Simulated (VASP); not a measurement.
Calculation: PBE GGA, VASP's PBE PAW potentials (set 64) (plane waves; VASP).

VASP input:

### INCAR
```
LCHARG  =  .FALSE.
GGA  =  PE   ! PBE
PREC  =  Accurate
ENCUT  =  400   ! plane-wave cut-off (eV)
LASPH  =  .TRUE.   ! aspherical one-centre terms
NELM  =  100   ! most electronic steps
IBRION  =  2   ! conjugate gradients
EDIFF  =  1E-6
SYSTEM  =  Ga8As2Sb6
ALGO  =  Normal   ! blocked Davidson
LREAL  =  Auto   ! projection in real space or not
ISIF  =  3   ! ions, shape and volume
SIGMA  =  0.1
LMAXMIX  =  4   ! l cut-off of mixed one-centre charges
EDIFFG  =  -0.02   ! ionic stop
ISMEAR  =  1
LWAVE  =  .FALSE.
NSW  =  60   ! most ionic steps
```

### POSCAR
```
Ga8As2Sb6
1
    0.0005642846     6.1025570548     6.1034378619
    6.1025570548     0.0005642846     6.1034378619
    6.1031213394     6.1031213394     0.0000000000
Ga Sb As
8 6 2
Direct
  0.9995639024   0.9995639024   0.0004360976
  0.9995639024   0.9995639024   0.5004360976
  0.9859242610   0.5053174299   0.0043791546
  0.9859242610   0.5053174299   0.5043791546
  0.5053174299   0.9859242610   0.0043791546
  0.5053174299   0.9859242610   0.5043791546
  0.5088317660   0.5088317660   0.9911682340
  0.5088317660   0.5088317660   0.4911682340
  0.1250524660   0.1250524660   0.1249475340
  0.1250524660   0.1250524660   0.6249475340
  0.1246881439   0.6251039321   0.1251039620
  0.1246881439   0.6251039321   0.6251039620
  0.6251039321   0.1246881439   0.1251039620
  0.6251039321   0.1246881439   0.6251039620
  0.6255180987   0.6255180987   0.1244819013
  0.6255180987   0.6255180987   0.6244819013
```

KPOINTS:
```
Automatic mesh
0
gamma
  4 4 4
```

POTCAR, in this order: Ga_d Sb As (PBE.64 set). Program: vasp_std.

**Question.** What will the output report for the number of irreducible k-points (NKPTS), largest plane-wave count, number of space-group operations, FFT grid (NGX, NGY, NGZ)?

**Answer.** 
```json
{
 "number of irreducible k-points (NKPTS)": "18",
 "largest_plane_wave_count": "8363",
 "number_of_space_group_operations": "4",
 "FFT grid (NGX, NGY, NGZ)": "56 × 56 × 56"
}
```
